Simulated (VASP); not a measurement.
Method: vdW-DF2, VASP's PBE PAW potentials (set 64) (plane waves; VASP).

VASP ran on this input.

POSCAR:
```
Mg2Si
1
    0.0000000000     3.1992545251     3.1992545251
    3.1992545251     0.0000000000     3.1992545251
    3.1992545251     3.1992545251     0.0000000000
Mg Si
2 1
Direct
  0.2500000000   0.2500000000   0.2500000000
  0.7500000000   0.7500000000   0.7500000000
  0.0000000000   0.0000000000   0.0000000000
```

**INCAR**
```
ISMEAR = 0   # Gaussian
LCHARG = F
ZAB_VDW = -1.8867
ENCUT = 520
LWAVE = F
AGGAC = 0.0
GGA = ML
LORBIT = 11   # lm-projected
ALGO = Normal   # blocked Davidson
ICHARG = 11
SIGMA = 0.05   # width (eV)
LASPH = T
NELM = 100
LREAL = F   # projection in real space or not
LUSE_VDW = T
PREC = Accurate
SYSTEM = Mg2Si
EDIFF = 1E-7   # SCF stop (eV)
```

**KPOINTS**
```
k-points along high-symmetry lines
15
Line-mode
Reciprocal
  0.000000   0.000000   0.000000 ! GAMMA
  0.500000   0.000000   0.500000 ! X

  0.500000   0.000000   0.500000 ! X
  0.625000   0.250000   0.625000 ! U

  0.375000   0.375000   0.750000 ! K
  0.000000   0.000000   0.000000 ! GAMMA

  0.000000   0.000000   0.000000 ! GAMMA
  0.500000   0.500000   0.500000 ! L

  0.500000   0.500000   0.500000 ! L
  0.500000   0.250000   0.750000 ! W

  0.500000   0.250000   0.750000 ! W
  0.500000   0.000000   0.500000 ! X
```

POTCAR, in this order: Mg Si (PBE.64 set). Program: vasp_std. Read from the step before: CHGCAR.

Output of the run:

File OUTCAR:
```
 ion  position               nearest neighbor table
   1  0.250  0.250  0.250-   3 2.77   3 2.77   3 2.77   3 2.77   2 3.20   2 3.20   2 3.20   2 3.20
                             2 3.20   2 3.20
   2  0.750  0.750  0.750-   3 2.77   3 2.77   3 2.77   3 2.77   1 3.20   1 3.20   1 3.20   1 3.20
                             1 3.20   1 3.20
   3  0.000  0.000  0.000-   2 2.77   2 2.77   2 2.77   1 2.77   1 2.77   1 2.77   2 2.77   1 2.77
  LATTYP: Found a face centered cubic cell.
 ALAT       =     6.3985090502
 Subroutine PRICEL returns:
 Original cell was already a primitive cell.
 Subroutine GETGRP returns: Found 48 space group operations
The static configuration has the point symmetry O_h .
The dynamic configuration has the point symmetry O_h .
 Subroutine INISYM returns: Found 48 space group operations
   k-points           NKPTS =     90   k-points in BZ     NKDIM =     90   number of bands    NBANDS=      8
   number of dos      NEDOS =    301   number of ions     NIONS =      3
   total plane-waves  NPLWV =  46656
   dimension x,y,z NGX =    36 NGY =   36 NGZ =   36
   dimension x,y,z NGXF=    72 NGYF=   72 NGZF=   72
   ions per type =               2   1
   PREC   = accura    normal or accurate (medium, high low for compatibility)
   ISTART =      0    job   : 0-new  1-cont  2-samecut
   ICHARG =     11    charge: 1-file 2-atom 10-const
   ISPIN  =      1    spin polarized calculation?
   LNONCOLLINEAR =      F non collinear calculations
...
```

File OSZICAR:
```
       N       E                     dE             d eps       ncg     rms          rms(c)
DAV:   1     0.109354024550E+02    0.10935E+02   -0.27741E+03  1440   0.718E+02
DAV:   2    -0.220868730014E+01   -0.13144E+02   -0.12652E+02  2024   0.611E+01
DAV:   3    -0.255515202804E+01   -0.34646E+00   -0.32313E+00  1920   0.107E+01
DAV:   4    -0.255723500314E+01   -0.20830E-02   -0.20830E-02  2344   0.841E-01
DAV:   5    -0.255724402127E+01   -0.90181E-05   -0.90175E-05  1968   0.380E-02
DAV:   6    -0.255724412115E+01   -0.99876E-07   -0.10025E-06  2296   0.317E-03
DAV:   7    -0.255724412298E+01   -0.18308E-08   -0.16952E-08  2008   0.321E-04
   1 F= -.25572441E+01 E0= -.25572441E+01  d E =-.249813E-07
```

File OUTCAR:
```
 val. band max:        3.4887741901   @ k =   0.0000   0.0000   0.0000

 cond. band min:       3.8331564244   @ k =   0.5000   0.0000   0.5000



 k-point     1 :       0.0000    0.0000    0.0000
  band No.  band energies     occupation
      1      -5.5027      2.00000
      2       3.4888      2.00000
      3       3.4888      2.00000
      4       3.4888      2.00000
      5       5.3221      0.00000
      6       6.1285      0.00000
      7       6.1285      0.00000
      8       6.1285      0.00000

 k-point     2 :       0.0357    0.0000    0.0357
  band No.  band energies     occupation
      1      -5.4879      2.00000
      2       3.3678      2.00000
      3       3.4400      2.00000
      4       3.4400      2.00000
      5       5.4507      0.00000
      6       6.0674      0.00000
      7       6.1980      0.00000
      8       6.1980      0.00000

 k-point     3 :       0.0714    0.0000    0.0714
  band No.  band energies     occupation
      1      -5.4437      2.00000
      2       3.0749      2.00000
      3       3.3083      2.00000
      4       3.3083      2.00000
      5       5.7602      0.00000
      6       5.9029      0.00000
      7       6.3916      0.00000
      8       6.3916      0.00000

 k-point     4 :       0.1071    0.0000    0.1071
  band No.  band energies     occupation
      1      -5.3706      2.00000
      2       2.7056      2.00000
      3       3.1242      2.00000
      4       3.1242      2.00000
      5       5.6738      0.00000
      6       6.1259      0.00000
      7       6.6776      0.00000
      8       6.6776      0.00000

 k-point     5 :       0.1429    0.0000    0.1429
  band No.  band energies     occupation
      1      -5.2693      2.00000
      2       2.3077      2.00000
      3       2.9160      2.00000
      4       2.9160      2.00000
      5       5.4154      0.00000
      6       6.3946      0.00000
      7       7.0258      0.00000
      8       7.0258      0.00000
...
```

The density is held fixed in this step, so its total energy and stress have no physical meaning.

The compound is Mg2Si in the antifluorite structure. It was relaxed first.
